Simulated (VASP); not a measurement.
Computed with PBE GGA, VASP's PBE PAW potentials (set 64) (plane waves; VASP).

Input for VASP

KPOINTS:
```
Automatic mesh
0
Gamma
  7 7 7
0 0 0
```

File POSCAR:
```
CuI
1
    0.0000000000     2.9560300000     3.0202860000
    3.0841790000     0.0000000000     3.0202860000
    3.0841790000     2.9560300000     0.0000000000
Cu I
1 1
Direct
  0.0000000000   0.0000000000   0.0000000000
  0.2366060000   0.2633940000   0.2633940000
```

INCAR:
```
ALGO  =  Normal
EDIFF  =  1E-6
ENCUT  =  400
GGA  =  PE
ISIF  =  2
ISMEAR  =  0
LASPH  =  .TRUE.
LCHARG  =  .FALSE.
LMAXMIX  =  4
LREAL  =  .FALSE.
LWAVE  =  .FALSE.
NELM  =  100
PREC  =  Accurate
SIGMA  =  0.05
SYSTEM  =  CuI
```

POTCAR, in this order: Cu I (PBE.64 set). Program: vasp_std.

Unless said otherwise, spin-orbit coupling is left out, though it shifts the bands of the heavy elements here.

### Question
Predict the energy per atom (σ→0), band gap (on the k-mesh).

### Answer

| Quantity | Result |
|---|---|
| energy per atom (σ→0) | -2.774 eV/atom |
| band gap (on the k-mesh) | 1.13 eV |

**OSZICAR**
```
...
DAV:   8    -0.555025779115E+01   -0.27924E-02   -0.50326E-02  3876   0.388E+00    0.486E-01
DAV:   9    -0.554707733294E+01    0.31805E-02   -0.16091E-02  3264   0.399E+00    0.138E-01
DAV:  10    -0.554725101039E+01   -0.17368E-03   -0.76924E-04  3220   0.278E-01    0.627E-02
DAV:  11    -0.554729255099E+01   -0.41541E-04   -0.37223E-04  3276   0.582E-01    0.289E-02
DAV:  12    -0.554729011527E+01    0.24357E-05   -0.33740E-05  4147   0.123E-01    0.244E-02
DAV:  13    -0.554728860736E+01    0.15079E-05   -0.35450E-06  3216   0.508E-02    0.983E-03
DAV:  14    -0.554728873105E+01   -0.12369E-06   -0.59159E-06  3311   0.667E-02
   1 F= -.55472887E+01 E0= -.55472887E+01  d E =-.821526E-11
```

The compound is CuI in the zinc blende structure. The cell was not relaxed at this level, atoms are displaced from their ideal sites.
